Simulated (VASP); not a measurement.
# LaSb (F-43m) in VASP: single point with PBEsol

Aim: the single point of LaSb with PBEsol.

Program: VASP 6.6.1. These are calculated values, not measurements. Logs are shortened: lines on timing, memory, paths and dates and some standing lists are left out, and cuts for length are marked.

## 1. The cell of the first run

It takes space group F-43m (No. 216, cubic). The conventional cell has a = 7.274 Å, b = 7.274 Å, c = 7.274 Å, α = 90.00°, β = 90.00°, γ = 90.00°. Within 4.1 Å of La (site symmetry -43m) lie 4 Sb at 3.15 Å. Within 4.1 Å of Sb (site symmetry -43m) lie 4 La at 3.15 Å.

## 2. Single point, PBEsol

Input file INCAR:

```
SYSTEM = LaSb
PREC     = Accurate       ! precision mode
ENCUT    = 520            ! plane-wave cutoff, eV
EDIFF    = 1E-6           ! SCF threshold, eV
ISMEAR   = 0              ! smearing method
SIGMA    = 0.01           ! smearing width, eV
LREAL    = .False.        ! projectors in reciprocal space
LASPH    = .True.         ! aspherical terms in the spheres
NELM     = 100            ! most SCF steps
ALGO     = Normal         ! electronic algorithm
ISIF     = 2              ! what is computed and relaxed
LWAVE    = .False.        ! write WAVECAR
LCHARG   = .True.         ! write CHGCAR
GGA      = PS             ! functional
LELF     = .True.         ! ELF
LVHAR    = .True.       
NBANDS   = 15             ! bands
```

Input file KPOINTS:

```
Automatic mesh
0
Gamma
  4 4 4
  0 0 0
```

Input file POSCAR:

```
LaSb
1.0
    0.0000000000      3.6369724434      3.6369724434
    3.6369724434      0.0000000000      3.6369724434
    3.6369724434      3.6369724434      0.0000000000
La Sb
1 1
Direct
    0.0000000000      0.0000000000      0.0000000000
    0.2500000000      0.2500000000      0.2500000000
```

Potentials or basis: VASP PAW PBE potentials, release 64 (La, Sb).

Run with:

```
$ cat potpaw_PBE.64/La/POTCAR potpaw_PBE.64/Sb/POTCAR > POTCAR
$ mpirun -np 1 vasp_std > vasp.out
```

OUTCAR:

```text
SYSTEM = LaSb
   PREC = Accurate
   ENCUT = 520
   EDIFF = 1E-6
   ISMEAR = 0
   LREAL = .False.
   LASPH = .True.
   NELM = 100
   ISIF = 2
   GGA = PS

 ion  position               nearest neighbor table
   1  0.000  0.000  0.000-   2 3.15   2 3.15   2 3.15   2 3.15
   2  0.250  0.250  0.250-   1 3.15   1 3.15   1 3.15   1 3.15

  LATTYP: Found a face centered cubic cell.
 ALAT       =     7.2739448868

  Lattice vectors:

 A1 = (   0.0000000000,   3.6369724434,   3.6369724434)
 A2 = (   3.6369724434,   0.0000000000,   3.6369724434)
 A3 = (   3.6369724434,   3.6369724434,   0.0000000000)

Analysis of symmetry for initial positions (statically):
=====================================================================
 Subroutine PRICEL returns:
 Original cell was already a primitive cell.

 Routine SETGRP: Setting up the symmetry group for a
 face centered cubic supercell.

 Subroutine GETGRP returns: Found 24 space group operations
 (whereof 24 operations were pure point group operations)
 out of a pool of 48 trial point group operations.

The static configuration has the point symmetry T_d .

Analysis of symmetry for dynamics (positions and initial velocities):
=====================================================================
 Subroutine PRICEL returns:
 Original cell was already a primitive cell.

 Routine SETGRP: Setting up the symmetry group for a
 face centered cubic supercell.

 Subroutine GETGRP returns: Found 24 space group operations
 (whereof 24 operations were pure point group operations)
 out of a pool of 48 trial point group operations.

The dynamic configuration has the point symmetry T_d .

 Subroutine INISYM returns: Found 24 space group operations
 (whereof 24 operations are pure point group operations),
 and found     1 'primitive' translations

----------------------------------------------------------------------------------------

                                     Primitive cell

  volume of cell :      96.2166

  direct lattice vectors                    reciprocal lattice vectors
     0.000000000  3.636972443  3.636972443    -0.137476983  0.137476983  0.137476983
     3.636972443  0.000000000  3.636972443     0.137476983 -0.137476983  0.137476983
     3.636972443  3.636972443  0.000000000     0.137476983  0.137476983 -0.137476983

  length of vectors
     5.143455755  5.143455755  5.143455755     0.238117120  0.238117120  0.238117120

  position of ions in fractional coordinates (direct lattice)
     0.000000000  0.000000000  0.000000000
     0.250000000  0.250000000  0.250000000

  ion indices of the primitive-cell ions
   primitive index   ion index
[... 70 lines left out ...]
   EMIN   =  10.00;   EMAX   =-10.00  energy-range for DOS
   EFERMI =   0.00;   METHOD = LEGACY
   ISMEAR =     0;   SIGMA  =   0.01  broadening in eV -4-tet -1-fermi 0-gaus
   EFERMI_NEDOS =   21; number of points for ismear=-14 and -15
   IALGO  =     38    algorithm
   IMIX   =      4    mixing-type and parameters
     AMIX     =   0.40;   BMIX     =  1.00
     AMIX_MAG =   1.60;   BMIX_MAG =  1.00
  volume/ion in A,a.u.               =      48.11       324.65
  Fermi-wavevector in a.u.,A,eV,Ry     =   0.900253  1.701232 11.026928  0.810456
  Thomas-Fermi vector in A             =   2.023188
   LORBIT       =      0    0 simple, 1 ext, 2 COOP (PROOUT), +10 PAW based schemes
   GGA     = PS    functional components
   LHFCALC =     F    Hartree Fock is set to
   AEXX    =    0.0000 exact exchange contribution
   IVDW    =     0    specifies the selected vdW correction
   LEPSILON=     F    determine dielectric tensor
   LRPA    =     F    only Hartree local field effects (RPA)
 non-spin polarized calculation
 Gauss-broadening in eV      SIGMA  =   0.01
  energy-cutoff  :      520.00
  volume of cell :       96.22
 maximum number of plane-waves:      2637
 NGX is ok and might be reduce to    40
   NGX = 19   NGY = 19   NGZ = 19

 number of electron      16.0000001 magnetization

 Free energy of the ion-electron system (eV)
  ---------------------------------------------------
  ext. energy  EPLUGINS =         0.00000000
  ---------------------------------------------------
  free energy    TOTEN  =       -11.11640287 eV

  energy without entropy =      -11.11640287  energy(sigma->0) =      -11.11640287

 E-fermi :   3.2709     XC(G=0):  -7.8894

 val. band max:        3.2082662089   @ k =  -0.2500   0.5000   0.2500
 cond. band min:       4.4458574832   @ k =  -0.2500   0.5000   0.2500
 fundamental gap:      1.2375912743
 Fermi energy:         3.2708694053

 k-point     1 :       0.0000    0.0000    0.0000
  band No.  band energies     occupation
      1     -29.3241      2.00000
      2     -12.9701      2.00000
      3     -12.9701      2.00000
      4     -12.9701      2.00000
      5      -4.6063      2.00000
      6       2.2853      2.00000
      7       2.2853      2.00000
      8       2.2853      2.00000
      9       4.7803      0.00000
     10       5.4310      0.00000
     11       5.4310      0.00000
     12       5.4310      0.00000
     13       5.5162      0.00000
     14       5.5162      0.00000
[... 113 lines left out ...]
      2     -13.0833      2.00000
      3     -13.0234      2.00000
      4     -13.0083      2.00000
      5      -4.0149      2.00000
      6       2.1725      2.00000
      7       2.2462      2.00000
      8       3.2083      2.00000
      9       4.4459      0.00000
     10       5.2967      0.00000
     11       5.3708      0.00000
     12       5.4233      0.00000
     13       5.4627      0.00000
     14       5.5106      0.00000
     15       5.5897      0.00000

------------------------ aborting loop because EDIFF is reached ----------------------------------------

  FORCE on cell =-STRESS in cart. coord.  units (eV):
  Direction    XX          YY          ZZ          XY          YZ          ZX
  --------------------------------------------------------------------------------------
  -------------------------------------------------------------------------------------
  Total       -0.7573591     -0.7573591     -0.7573591      0.0000000      0.0000000      0.0000000
  in kB      -12.6113735    -12.6113735    -12.6113735      0.0000000      0.0000000      0.0000000
  external PRESSURE =     -12.6113735 kB  Pullay stress =       0.0000000 kB

 VOLUME and BASIS-vectors are now :
 -----------------------------------------------------------------------------
  energy-cutoff  :      520.00
  volume of cell :       96.22
      direct lattice vectors                 reciprocal lattice vectors
     0.000000000  3.636972443  3.636972443    -0.137476983  0.137476983  0.137476983
     3.636972443  0.000000000  3.636972443     0.137476983 -0.137476983  0.137476983
     3.636972443  3.636972443  0.000000000     0.137476983  0.137476983 -0.137476983

 POSITION                                       TOTAL-FORCE (eV/Angst)
 -----------------------------------------------------------------------------------
      0.00000      0.00000      0.00000        -0.000000     -0.000000      0.000000
      1.81849      1.81849      1.81849         0.000000      0.000000     -0.000000
 -----------------------------------------------------------------------------------
    total drift:                               -0.000000     -0.000000     -0.000000

  FREE ENERGIE OF THE ION-ELECTRON SYSTEM (eV)
  ---------------------------------------------------
  free  energy   TOTEN  =       -11.1164028732 eV

  energy  without entropy=      -11.1164028732  energy(sigma->0) =      -11.11640287
```

Run time: 38 s. Hardware: 1 thread of AMD EPYC 7R43 (Zen 3), shared host; peak memory 0.21 GiB.

Results:

- Free energy: -11.1164 eV
- Pressure: -1.3 GPa
- Band gap on the k mesh: 1.24 eV, direct

Caveat: the PAW data sets were made with another functional, which shifts forces and pressure a little; spin-orbit coupling is left out, which moves the levels of the heavy elements. A k mesh can miss the band edges.
